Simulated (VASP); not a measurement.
All values below come from PBE GGA, VASP's PBE PAW potentials (set 64) (plane waves; VASP).

The input files of a VASP run:

**POSCAR**
```
V3Si
1
    4.7020250955     0.0000000000     0.0000000000
    0.0000000000     4.7020250955     0.0000000000
    0.0000000000     0.0000000000     4.7020250955
V Si
6 2
Direct
  0.2500000000   0.0000000000   0.5000000000
  0.5000000000   0.2500000000   0.0000000000
  0.5000000000   0.7500000000   0.0000000000
  0.7500000000   0.0000000000   0.5000000000
  0.0000000000   0.5000000000   0.7500000000
  0.0000000000   0.5000000000   0.2500000000
  0.5000000000   0.5000000000   0.5000000000
  0.0000000000   0.0000000000   0.0000000000
```

**KPOINTS**
```
Automatic mesh
0
Gamma
7 7 7
0 0 0
```

**INCAR**
```
LMAXMIX = 4   ! l cut-off of mixed one-centre charges
NELM = 100   ! most electronic steps
IBRION = 2   ! conjugate gradients
ALGO = Normal
LWAVE = .FALSE.
ENCUT = 500
SYSTEM = V3Si
PREC = Accurate
GGA = PE
LASPH = .TRUE.
NSW = 40   ! most ionic steps
LREAL = .FALSE.   ! projection in real space or not
ISMEAR = 1   ! Methfessel-Paxton
PSTRESS = 50
EDIFF = 1E-6   ! SCF stop (eV)
EDIFFG = -0.02
ISIF = 3   ! ions, shape and volume
LCHARG = .FALSE.
SIGMA = 0.1   ! width (eV)
```

POTCAR, in this order: V_sv Si (PBE.64 set). Program: vasp_std.

What VASP printed:

**OSZICAR**
```
       N       E                     dE             d eps       ncg     rms          rms(c)
DAV:   1     0.132441726922E+04    0.13244E+04   -0.49340E+04  2112   0.184E+03
DAV:   2     0.123602342037E+02   -0.13121E+04   -0.12936E+04  2040   0.633E+02
DAV:   3    -0.753480041245E+02   -0.87708E+02   -0.85294E+02  2652   0.168E+02
DAV:   4    -0.782254756463E+02   -0.28775E+01   -0.28380E+01  2576   0.286E+01
DAV:   5    -0.782830401492E+02   -0.57565E-01   -0.57304E-01  2552   0.405E+00    0.499E+01
DAV:   6    -0.689789306720E+02    0.93041E+01   -0.78293E+01  2335   0.518E+01    0.621E+00
DAV:   7    -0.686038775508E+02    0.37505E+00   -0.37991E+00  2392   0.118E+01    0.597E+00
DAV:   8    -0.685202607356E+02    0.83617E-01   -0.40630E-01  2447   0.248E+00    0.724E-01
DAV:   9    -0.685164653510E+02    0.37954E-02   -0.20190E-02  2592   0.660E-01    0.503E-01
DAV:  10    -0.685156459871E+02    0.81936E-03   -0.36654E-03  2642   0.362E-01    0.135E-01
DAV:  11    -0.685156748035E+02   -0.28816E-04   -0.16140E-04  2416   0.892E-02    0.504E-02
DAV:  12    -0.685156600679E+02    0.14736E-04   -0.50050E-05  2450   0.379E-02    0.224E-02
DAV:  13    -0.685156613127E+02   -0.12448E-05   -0.11980E-05  1936   0.140E-02    0.339E-03
DAV:  14    -0.685156610618E+02    0.25089E-06   -0.26979E-07  1437   0.287E-03
   1 F= -.65271412E+02 E0= -.65267927E+02  d E =-.652714E+02
       N       E                     dE             d eps       ncg     rms          rms(c)
DAV:   1    -0.731339313528E+02   -0.46183E+01   -0.10984E+02  2066   0.879E+01    0.263E+01
DAV:   2    -0.684833758558E+02    0.46506E+01   -0.32555E+01  2155   0.379E+01    0.563E+00
DAV:   3    -0.683390548308E+02    0.14432E+00   -0.69384E-01  2190   0.520E+00    0.288E+00
DAV:   4    -0.682925082667E+02    0.46547E-01   -0.42084E-01  2292   0.216E+00    0.617E-01
DAV:   5    -0.682844512734E+02    0.80570E-02   -0.32750E-02  2390   0.684E-01    0.606E-01
DAV:   6    -0.682838973958E+02    0.55388E-03   -0.32037E-03  2322   0.376E-01    0.137E-01
DAV:   7    -0.682833286798E+02    0.56872E-03   -0.39215E-03  2337   0.177E-01    0.422E-02
DAV:   8    -0.682833280933E+02    0.58650E-06   -0.96896E-05  2337   0.476E-02    0.394E-02
DAV:   9    -0.682833193601E+02    0.87332E-05   -0.12963E-05  1871   0.195E-02    0.217E-02
DAV:  10    -0.682833191412E+02    0.21888E-06   -0.39552E-06  1813   0.680E-03
   2 F= -.65226082E+02 E0= -.65223930E+02  d E =0.453297E-01
       N       E                     dE             d eps       ncg     rms          rms(c)
DAV:   1    -0.702880726158E+02   -0.20048E+01   -0.40756E+01  2126   0.550E+01    0.147E+01
DAV:   2    -0.686035019444E+02    0.16846E+01   -0.15708E+01  2139   0.244E+01    0.358E+00
DAV:   3    -0.684992366400E+02    0.10427E+00   -0.55584E-01  2133   0.420E+00    0.135E+00
DAV:   4    -0.684829894310E+02    0.16247E-01   -0.21322E-01  2191   0.148E+00    0.510E-01
DAV:   5    -0.684784851614E+02    0.45043E-02   -0.23009E-02  2378   0.732E-01    0.292E-01
DAV:   6    -0.684783114501E+02    0.17371E-03   -0.17622E-03  2689   0.246E-01    0.694E-02
DAV:   7    -0.684782080880E+02    0.10336E-03   -0.75445E-04  2361   0.835E-02    0.241E-02
DAV:   8    -0.684782156065E+02   -0.75184E-05   -0.26302E-05  1889   0.260E-02    0.993E-03
DAV:   9    -0.684782177459E+02   -0.21394E-05   -0.18745E-06  1712   0.711E-03    0.244E-03
DAV:  10    -0.684782176515E+02    0.94344E-07   -0.50027E-07  1245   0.439E-03
   3 F= -.65311179E+02 E0= -.65308250E+02  d E =-.397670E-01
```

### OUTCAR
```
------------------------ aborting loop because EDIFF is reached ----------------------------------------
  FORCE on cell =-STRESS in cart. coord.  units (eV):
  Direction    XX          YY          ZZ          XY          YZ          ZX
  --------------------------------------------------------------------------------------
  Total        3.1332869      3.1332869      3.1332869     -0.0000000     -0.0000000      0.0000000
  in kB       49.4671334     49.4671334     49.4671334     -0.0000000     -0.0000000      0.0000000
  external PRESSURE =      -0.5328666 kB  Pullay stress =      50.0000000 kB
  volume of cell :      101.48
      direct lattice vectors                 reciprocal lattice vectors
     4.664423782 -0.000000000  0.000000000     0.214388753 -0.000000000 -0.000000000
     0.000000000  4.664423782 -0.000000000     0.000000000  0.214388753 -0.000000000
     0.000000000  0.000000000  4.664423782    -0.000000000  0.000000000  0.214388753
  FREE ENERGIE OF THE ION-ELECTRON SYSTEM (eV)
  ---------------------------------------------------
  free  energy   TOTEN  =       -68.4782176515 eV

  energy  without entropy=      -68.4694309968  energy(sigma->0) =      -68.47528877
  enthalpy is  TOTEN    =       -65.3111785547 eV   P V=        3.1670390968

 reached required accuracy - stopping structural energy minimisation
```
(Selected blocks of OUTCAR.)

File CONTCAR:
```
V3Si
   1.00000000000000
     4.6644237815244143   -0.0000000000000000    0.0000000000000000
     0.0000000000000000    4.6644237815244143   -0.0000000000000000
     0.0000000000000000    0.0000000000000000    4.6644237815244143
  V               Si
     6     2
Direct
     0.2500000000000000    0.0000000000000000    0.5000000000000000
     0.5000000000000000    0.2500000000000000    0.0000000000000000
     0.5000000000000000    0.7500000000000000    0.0000000000000000
     0.7500000000000000    0.0000000000000000    0.5000000000000000
     0.0000000000000000    0.5000000000000000    0.7500000000000000
     0.0000000000000000    0.5000000000000000    0.2500000000000000
     0.5000000000000000    0.5000000000000000    0.5000000000000000
     0.0000000000000000    0.0000000000000000    0.0000000000000000
```

Energy and stress use the plane-wave basis of the starting cell.

The compound is V3Si in the A15 structure. This run relaxes it under an external pressure of 5 GPa. Symmetry was kept, so distortions that lower it aren't found. The run is not spin-polarised, so no magnetic state was tried.
